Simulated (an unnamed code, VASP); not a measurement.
**Si27C28 (start site: C_i (4-fold void)): VASP beside the unnamed code**

Wanted: the spread between two codes on one cell, functional and k mesh. Of the first pair: The structure shown is the start of the unnamed-code relaxation below; VASP solves that cell, so the two are compared at the walk's first step.

Method: plane waves, with VASP 6.6.1 beside it; r2SCAN, in the unnamed code.

### Step 1. The starting structure

The cell holds 55 atoms: 27 Si and 28 C. Cell: a = 9.242 Å, b = 9.242 Å, c = 9.242 Å, α = 60.0°, β = 60.0°, γ = 60.0°. It derives from SiC (SiC (F-43m)). Nearest the centre at fractional (0.250, 0.917, 0.250): C55 at 0.05 Å, Si17 at 1.86 Å, Si11 at 1.86 Å, Si10 at 1.89 Å, Si2 at 1.91 Å, C37 at 2.13 Å, C28 at 2.15 Å, C43 at 2.15 Å.

### Step 2. The unnamed code: relaxation, r2SCAN

The unnamed code runs on its default PAW (the set named soft_2) files.

The two programs are compared at the cell with which this relaxation starts, whose forces are those of its first step.

input.yaml

```yaml
crystal:
  lattice:
    - [0.0, 6.53484224, 6.53484224]
    - [6.53484224, 0.0, 6.53484224]
    - [6.53484224, 6.53484224, 0.0]
  atoms:
    - { symbol: Si, position: [0.0, 0.0, 0.0] }
    - { symbol: C, position: [0.08333333, 0.08333333, 0.08333333] }
    - { symbol: Si, position: [0.0, 0.0, 0.33333333] }
    - { symbol: C, position: [0.08333333, 0.08333333, 0.41666667] }
    - { symbol: Si, position: [0.0, 0.0, 0.66666667] }
    - { symbol: C, position: [0.08333333, 0.08333333, 0.75] }
    - { symbol: Si, position: [0.0, 0.33333333, 0.0] }
    - { symbol: C, position: [0.08333333, 0.41666667, 0.08333333] }
    - { symbol: Si, position: [0.0, 0.33333333, 0.33333333] }
    - { symbol: C, position: [0.08333333, 0.41666667, 0.41666667] }
    - { symbol: Si, position: [0.0, 0.33333333, 0.66666667] }
    - { symbol: C, position: [0.08333333, 0.41666667, 0.75] }
    - { symbol: Si, position: [0.0, 0.66666667, 0.0] }
    - { symbol: C, position: [0.08333333, 0.75, 0.08333333] }
    - { symbol: Si, position: [0.0, 0.66666667, 0.33333333] }
    - { symbol: C, position: [0.08333333, 0.75, 0.41666667] }
    - { symbol: Si, position: [0.0, 0.66666667, 0.66666667] }
    - { symbol: C, position: [0.08333333, 0.75, 0.75] }
    - { symbol: Si, position: [0.33333333, 0.0, 0.0] }
    - { symbol: C, position: [0.41666667, 0.08333333, 0.08333333] }
    - { symbol: Si, position: [0.33333333, 0.0, 0.33333333] }
    - { symbol: C, position: [0.41666667, 0.08333333, 0.41666667] }
    - { symbol: Si, position: [0.33333333, 0.0, 0.66666667] }
    - { symbol: C, position: [0.41666667, 0.08333333, 0.75] }
    - { symbol: Si, position: [0.33333333, 0.33333333, 0.0] }
    - { symbol: C, position: [0.41666667, 0.41666667, 0.08333333] }
    - { symbol: Si, position: [0.33333333, 0.33333333, 0.33333333] }
    - { symbol: C, position: [0.41666667, 0.41666667, 0.41666667] }
    - { symbol: Si, position: [0.33333333, 0.33333333, 0.66666667] }
    - { symbol: C, position: [0.41666667, 0.41666667, 0.75] }
    - { symbol: Si, position: [0.33333333, 0.66666667, 0.0] }
    - { symbol: C, position: [0.41666667, 0.75, 0.08333333] }
    - { symbol: Si, position: [0.33333333, 0.66666667, 0.33333333] }
    - { symbol: C, position: [0.41666667, 0.75, 0.41666667] }
    - { symbol: Si, position: [0.33333333, 0.66666667, 0.66666667] }
    - { symbol: C, position: [0.41666667, 0.75, 0.75] }
    - { symbol: Si, position: [0.66666667, 0.0, 0.0] }
    - { symbol: C, position: [0.75, 0.08333333, 0.08333333] }
    - { symbol: Si, position: [0.66666667, 0.0, 0.33333333] }
    - { symbol: C, position: [0.75, 0.08333333, 0.41666667] }
    - { symbol: Si, position: [0.66666667, 0.0, 0.66666667] }
    - { symbol: C, position: [0.75, 0.08333333, 0.75] }
    - { symbol: Si, position: [0.66666667, 0.33333333, 0.0] }
    - { symbol: C, position: [0.75, 0.41666667, 0.08333333] }
    - { symbol: Si, position: [0.66666667, 0.33333333, 0.33333333] }
    - { symbol: C, position: [0.75, 0.41666667, 0.41666667] }
    - { symbol: Si, position: [0.66666667, 0.33333333, 0.66666667] }
    - { symbol: C, position: [0.75, 0.41666667, 0.75] }
    - { symbol: Si, position: [0.66666667, 0.66666667, 0.0] }
    - { symbol: C, position: [0.75, 0.75, 0.08333333] }
    - { symbol: Si, position: [0.66666667, 0.66666667, 0.33333333] }
    - { symbol: C, position: [0.75, 0.75, 0.41666667] }
    - { symbol: Si, position: [0.66666667, 0.66666667, 0.66666667] }
    - { symbol: C, position: [0.75, 0.75, 0.75] }
    - { symbol: C, position: [0.25, 0.916667, 0.25] }
  host:
    repeats: [3, 3, 3]
    atoms:
      - { symbol: Si, position: [0.0, 0.0, 0.0] }
      - { symbol: C, position: [0.25, 0.25, 0.25] }
basis:
  ecutwfc: 500
  xc_grid: 2
hamiltonian:
  xc: r2scan
kpoints:
  mp_grid: { grid: [2, 2, 2], shift: [0.5, 0.5, 0.5] }
scf:
  occupations: { method: fixed }
  max_iter: 80
output:
  forces: true
  charged_corrections:
    epsilon: 7.01
    static_epsilon: 10.34
    defect_position: [0.25, 0.916667, 0.25]
relax:
  f_tol: 0.02
  max_steps: 80
  random_displacement: { amplitude: 0.05, seed: 3597 }
checkpoint:
  write: "../q0.relax.run"
  compress: false
  write_wavefunctions: true
  write_every: 100000
```

The run is started by

```bash
> dft run input.yaml --threads 4 --pin off --max-ram 7536MiB --backend cpu --events-out ev --progress --plain --runs-dir out
```

Numbers of over 12 decimals in the logs are rounded to 6 here.

The program printed:

```text
Engine: dft, aarch64-unknown-linux-gnu
Pseudopotentials: kind: paw
Pseudopotential: Si, paw, valence charge 4, recommended cutoff 500 eV (meta_gga), Si.paw
Pseudopotential: C, paw, valence charge 4, recommended cutoff 500 eV (meta_gga), C.paw
Functional definition: r2SCAN
  parameter k0 = 0.174
  parameter k1 = 0.065
  parameter a1 = 4.9479
  exchange = r2scan_x(k0 = k0, k1 = k1, a1 = a1)
  correlation = r2scan_c
Crystal: 55 atoms, lattice volume = 558.130 Å³
Basis set: ecut = 500 eV, 14163 PW (Γ), exchange–correlation on 144×144×144 points (8 copies of the dense FFT grid, shifted against one another)
Bands: 165, of which v1, the nominal top of the filled ones, is band 110 counted from 1 (109 counted from 0)
Symmetry: 1 space group operations
k-points: 4 of 8 (time reversal used)
Non-local potential: Si, projectors of the file, l = 0: 2, l = 1: 2, l = 2: 2
Non-local potential: C, projectors of the file, l = 0: 2, l = 1: 2, l = 2: 1
PAW form: soft (Blöchl's): semilocal exchange-correlation on the pseudo side does not see the compensation charge
PAW frozen core: Si, regenerated for the run's functional (the file was generated under x = pbe(κ = 0.804, μ = 0.219515), c = pbe(β = 0.066725))
PAW frozen core: C, regenerated for the run's functional (the file was generated under x = pbe(κ = 0.804, μ = 0.219515), c = pbe(β = 0.066725))
PAW one-centre angular grid: Si, 302 points (default); XC on 160 Gauss nodes
PAW one-centre angular grid: C, 302 points (default); XC on 239 of its mesh's 2573 points in the sphere
Initial density: superposition of atomic densities (neutral atoms: chi_scale 0, normalization atom), corrected by the library's trained network
Initial wavefunctions: pseudopotential atomic-orbital guess
Functional: x = r2scan, c = r2scan; τ floored in thin density (d = 2e-4 eV/Å³)
SCF iter   1: F=—  HF=-24303.820371 eV  |F-HF|=—  |Δ(HF+E_count)|=         —  Δρ=7.14e-3  dr2=3.30e-1  dr2_τ=5.31e0  ethr=1.77e-3  ⟨swp⟩=5.0  Hψ=2338  notcnv=0  defer=212
preconditioner: auto → Resta (q_TF=auto, 2.336 Å⁻¹)  ε∞=4.3  [insulator: Δε(μ)=0.040 eV  Ē_g=12.773 eV  n_scr=112 (ndim 8)  ℏωp=23.3 eV  f_vac=0.000  ε∞_Penn≈4.3]
SCF iter   2: F=—  HF=-24305.027501 eV  |F-HF|=—  |Δ(HF+E_count)|=    1.21e0  Δρ=4.80e-3  dr2=9.14e-2  dr2_τ=4.04e-3  ethr=1.50e-4  ⟨swp⟩=3.0  Hψ=1148  notcnv=0  defer=212
SCF iter   3: F=—  HF=-24305.019463 eV  |F-HF|=—  |Δ(HF+E_count)|=   8.04e-3  Δρ=1.84e-3  dr2=1.62e-2  dr2_τ=1.39e-3  ethr=4.15e-5  ⟨swp⟩=3.0  Hψ=916  notcnv=0  defer=212
SCF iter   4: F=—  HF=-24305.018042 eV  |F-HF|=—  |Δ(HF+E_count)|=   1.42e-3  Δρ=5.59e-4  dr2=2.43e-3  dr2_τ=2.02e-4  ethr=7.37e-6  ⟨swp⟩=3.0  Hψ=758  notcnv=0  defer=212
SCF iter   5: F=—  HF=-24305.017617 eV  |F-HF|=—  |Δ(HF+E_count)|=   4.24e-4  Δρ=2.24e-4  dr2=3.87e-4  dr2_τ=3.67e-5  ethr=1.10e-6  ⟨swp⟩=2.8  Hψ=1054  notcnv=0  defer=212
SCF iter   6: F=—  HF=-24305.017596 eV  |F-HF|=—  |Δ(HF+E_count)|=   2.09e-5  Δρ=6.29e-5  dr2=2.42e-5  dr2_τ=1.92e-6  ethr=1.76e-7  ⟨swp⟩=2.8  Hψ=835  notcnv=0  defer=211
SCF iter   7: F=-24305.017603 eV  HF=-24305.017603 eV  |F-HF|=6.18e-7  |Δ(HF+E_count)|=   6.27e-6  Δρ=2.27e-5  dr2=3.00e-6  dr2_τ=2.65e-7  ethr=4.55e-9  ⟨swp⟩=4.0  Hψ=1871  notcnv=0
SCF 1 converged in 7 iterations: F = -24305.017603 eV  dr2 = 3.00e-6
  greatest PAW one-centre occupation: 0.785 electrons in one spin orbital (limit 2), on the C atom at site 54 (counted from 0), in its partial waves of l = 0
relax step   1: F+E_penalty+E_count = -24305.01760313 eV  Δ(F+E_penalty+E_count) = +0.000e0 eV  max|allowed force component| = 2.875e0 eV/Å  Δτ_max = 0.0000 Å  (7 SCF iters, dr2 threshold 1.00e-5 eV, accepted)
Initial density: handed on by an earlier stage of this run
Initial wavefunctions: those handed on with the density
iter 1 solved again at ethr=2.99e-4 eV; its pass at ethr=3.10e-3 eV (dr2=6.58e-1 eV) is discarded
SCF iter   1: F=—  HF=-24306.856088 eV  |F-HF|=—  |Δ(HF+E_count)|=         —  Δρ=1.05e-2  dr2=6.74e-1  dr2_τ=4.85e-1  ethr=2.99e-4  ⟨swp⟩=1.0  Hψ=2127  notcnv=0  defer=212
preconditioner: auto → Resta (q_TF=auto, 2.336 Å⁻¹)  ε∞=4.3  [insulator: Δε(μ)=0.126 eV  Ē_g=12.744 eV  n_scr=112 (ndim 8)  ℏωp=23.3 eV  f_vac=0.000  ε∞_Penn≈4.3]
SCF iter   2: F=—  HF=-24306.790397 eV  |F-HF|=—  |Δ(HF+E_count)|=   6.57e-2  Δρ=5.29e-3  dr2=1.59e-1  dr2_τ=7.35e-3  ethr=2.99e-4  ⟨swp⟩=3.0  Hψ=916  notcnv=0  defer=212
SCF iter   3: F=—  HF=-24306.776975 eV  |F-HF|=—  |Δ(HF+E_count)|=   1.34e-2  Δρ=4.07e-3  dr2=1.08e-1  dr2_τ=6.43e-3  ethr=7.24e-5  ⟨swp⟩=2.0  Hψ=808  notcnv=0  defer=212
SCF iter   4: F=—  HF=-24306.769152 eV  |F-HF|=—  |Δ(HF+E_count)|=   7.82e-3  Δρ=7.57e-4  dr2=2.46e-3  dr2_τ=2.25e-4  ethr=4.89e-5  ⟨swp⟩=3.0  Hψ=847  notcnv=0  defer=212
SCF iter   5: F=—  HF=-24306.769550 eV  |F-HF|=—  |Δ(HF+E_count)|=   3.98e-4  Δρ=2.42e-4  dr2=3.40e-4  dr2_τ=3.19e-5  ethr=1.12e-6  ⟨swp⟩=2.0  Hψ=1000  notcnv=0  defer=212
[...]
k-point 2: bands = [... 106 lower, 8.9037, 9.1898, 9.2430, 10.3758, 11.9235, 12.1270, 12.9262, 13.1331, ... 51 higher]
  k-point 3: bands = [... 106 lower, 8.7975, 9.0826, 9.2599, 10.9761, 11.5282, 12.0700, 12.8512, 13.0752, ... 51 higher]
--- Relaxed structure (29 steps of the walk, 26 accepted, 0 SCFs on fresh bases) ---
  F+E_penalty+E_count = -24310.62350086 eV   max|allowed force component| = 1.612e-2 eV/Å
  atoms:
    - { symbol: Si, position: [-0.00152909, 0.000933982, -0.00800942] }
    - { symbol: C, position: [0.103304, 0.104986, 0.022179] }
    - { symbol: Si, position: [-0.017803, -0.021338, 0.393968] }
    - { symbol: C, position: [0.082701, 0.083826, 0.432062] }
    - { symbol: Si, position: [0.00142267, -0.00239986, 0.675427] }
    - { symbol: C, position: [0.087215, 0.083125, 0.747876] }
    - { symbol: Si, position: [-0.00168047, 0.343315, -0.00820712] }
    - { symbol: C, position: [0.084563, 0.412704, 0.085884] }
    - { symbol: Si, position: [-0.00043762, 0.332114, 0.336987] }
    - { symbol: C, position: [0.085246, 0.416135, 0.416541] }
    - { symbol: Si, position: [0.00207754, 0.332883, 0.666408] }
    - { symbol: C, position: [0.087218, 0.416079, 0.747780] }
    - { symbol: Si, position: [0.00123814, 0.664115, 0.0047722] }
    - { symbol: C, position: [0.084652, 0.751226, 0.085943] }
    - { symbol: Si, position: [-0.000354796, 0.665319, 0.337105] }
    - { symbol: C, position: [0.082768, 0.735121, 0.432472] }
    - { symbol: Si, position: [0.00142831, 0.659560, 0.675537] }
    - { symbol: C, position: [0.084686, 0.747192, 0.755196] }
    - { symbol: Si, position: [0.345956, -0.00392285, -0.00387781] }
    - { symbol: C, position: [0.422351, 0.085083, 0.081439] }
    - { symbol: Si, position: [0.333621, -0.000362793, 0.332768] }
    - { symbol: C, position: [0.418884, 0.082493, 0.416234] }
    - { symbol: Si, position: [0.338078, -0.00090387, 0.666183] }
    - { symbol: C, position: [0.426476, 0.080958, 0.745692] }
    - { symbol: Si, position: [0.336148, 0.332159, -0.000108544] }
    - { symbol: C, position: [0.417620, 0.416340, 0.083885] }
    - { symbol: Si, position: [0.335614, 0.332451, 0.333587] }
    - { symbol: C, position: [0.418961, 0.416359, 0.416354] }
    - { symbol: Si, position: [0.337975, 0.330703, 0.666287] }
    - { symbol: C, position: [0.418456, 0.416043, 0.750468] }
    - { symbol: Si, position: [0.336268, 0.665882, -8.880741818961813e-5] }
    - { symbol: C, position: [0.422428, 0.745325, 0.081459] }
    - { symbol: Si, position: [0.333611, 0.668013, 0.332813] }
    - { symbol: C, position: [0.416482, 0.750204, 0.417278] }
    - { symbol: Si, position: [0.334828, 0.665840, 0.667559] }
    - { symbol: C, position: [0.418457, 0.749202, 0.750440] }
    - { symbol: Si, position: [0.668713, -0.00114199, 0.00279827] }
    - { symbol: C, position: [0.752005, 0.081931, 0.086456] }
    - { symbol: Si, position: [0.668348, -0.00210897, 0.336101] }
    - { symbol: C, position: [0.746629, 0.081812, 0.423835] }
    - { symbol: Si, position: [0.667722, -0.00285752, 0.671971] }
    - { symbol: C, position: [0.752558, 0.080976, 0.753692] }
    - { symbol: Si, position: [0.667687, 0.332276, 0.00202764] }
    - { symbol: C, position: [0.751905, 0.413931, 0.086435] }
    - { symbol: Si, position: [0.668406, 0.331658, 0.336097] }
    - { symbol: C, position: [0.750532, 0.415668, 0.419358] }
    - { symbol: Si, position: [0.668055, 0.331532, 0.669327] }
    - { symbol: C, position: [0.752063, 0.415095, 0.751974] }
    - { symbol: Si, position: [0.668732, 0.663741, 0.00277411] }
    - { symbol: C, position: [0.751476, 0.748301, 0.086155] }
    - { symbol: Si, position: [0.666463, 0.665915, 0.335777] }
    - { symbol: C, position: [0.750545, 0.748568, 0.419374] }
    - { symbol: Si, position: [0.668061, 0.665223, 0.669328] }
    - { symbol: C, position: [0.752560, 0.746982, 0.753661] }
    - { symbol: C, position: [0.127841, 1.011435, 0.182572] }
```

The job ended after 9.5 min (4 threads of Arm Neoverse V1, shared host; peak memory 2.8 GiB).

[end of part 1 of 2]

[Lines on the potential files, build, host, timing and source positions are cut from VASP's logs without a mark.]

[Logs are printed without paths, hosts, clocks, repeated set-up lines and the standing remarks that a program may print on its own settings, such as how far it seeks lower states.]

[Hosts, paths, dates, database ids (printed as entryN), source tags and the programs' standing remarks are cut or masked in the printed files.]

[VASP runs that did not converge can be left out without a line of their own.]
